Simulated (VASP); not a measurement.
The system is Zr2ZnN2.

```
Zr Zn N
1.0
     3.61462   -2.82651    0.00000
     3.61462    2.82651    0.00000
    -0.79767    0.00000    3.31649
Zr Zn N
2 1 2
Direct
  0.00000 0.50000 0.00000
  0.50000 0.00000 0.00000
  0.00000 0.00000 0.50000
  0.00000 0.50000 0.50000
  0.50000 0.00000 0.50000
```

The cell was built by a generator and needn't be a form met in nature.

```yaml
Program: VASP 6.6.1
Task: relaxation of cell and atoms
Functional: PBE
Potentials_or_basis: VASP PAW PBE potentials, release 64 (Zr_sv, Zn, N)
Cutoff: 520 eV
k_mesh: 3 × 3 × 4
Occupations: gaussian, width 0.15 eV
Spin: no spin polarisation
```

At the start: pressure 90.4 GPa; volume 13.55 Å³/atom.

How do energy, volume and symmetry change on relaxing?

Over 18 steps the energy falls by 1882.6 meV/atom and the volume is 16.59 Å³/atom (+22.4 %); space group C2/m (No. 12, to 0.05 Å).

The path:
| step | energy change (eV) | largest force (eV/Å) | pressure (GPa) | volume (Å³) |
| --- | --- | --- | --- | --- |
| 1 | 0.0000 | 0.0000 | 90.39 | 67.77 |
| 2 | 40.6322 | 0.0000 | -7.14 | 157.60 |
| 3 | 2.4391 | 0.0000 | -29.41 | 137.09 |
| 4 | -4.5256 | 0.0000 | -24.48 | 111.09 |
| 5 | -8.4536 | 0.0000 | -0.47 | 88.42 |
| 6 | -8.4552 | 0.0000 | 0.92 | 87.83 |
| 7 | -9.0436 | 0.0000 | -2.07 | 89.03 |
| 8 | -9.2448 | 0.0000 | -3.75 | 89.57 |
| 9 | -9.2743 | 0.0000 | -4.22 | 89.67 |
| 10 | -9.3368 | 0.0000 | 2.99 | 83.71 |
| 11 | -9.3462 | 0.0000 | 1.40 | 85.20 |
| 12 | -9.4012 | 0.0000 | 0.41 | 82.92 |
| 13 | -9.4022 | 0.0000 | 0.36 | 82.55 |
| 14 | -9.4078 | 0.0000 | 0.13 | 82.91 |
| 15 | -9.4075 | 0.0000 | -1.65 | 83.99 |
| 16 | -9.4107 | 0.0000 | -1.44 | 83.51 |
| 17 | -9.4100 | 0.0000 | -0.79 | 83.18 |
| 18 | -9.4132 | 0.0000 | -0.03 | 82.93 |

Final structure:
```
CELL_PARAMETERS angstrom
3.15792 -3.15959 0.16043
3.15792 3.15959 0.16043
-0.48034 0.00000 4.13114
ATOMIC_POSITIONS crystal
Zr 0.00000 0.50000 0.00000
Zr 0.50000 0.00000 0.00000
Zn 0.00000 0.00000 0.50000
N 0.00000 0.50000 0.50000
N 0.50000 0.00000 0.50000
```

Caveat: the k mesh is coarse (spacing up to 0.48 Å⁻¹), so the values aren't converged; the volume moved by over 15 % at a fixed basis, so the end points are rough; the relaxation stopped at a loose force limit of 0.08 eV/Å, so its end isn't a converged minimum.

Cost: the PBE cell relaxation behind this (5 atoms in its input) needed 4.4 min on one MPI rank of AMD EPYC 9R14 (Zen 4). The command was `mpirun -np 1 vasp_std > vasp.out`. The host was shared, so the time is rough.
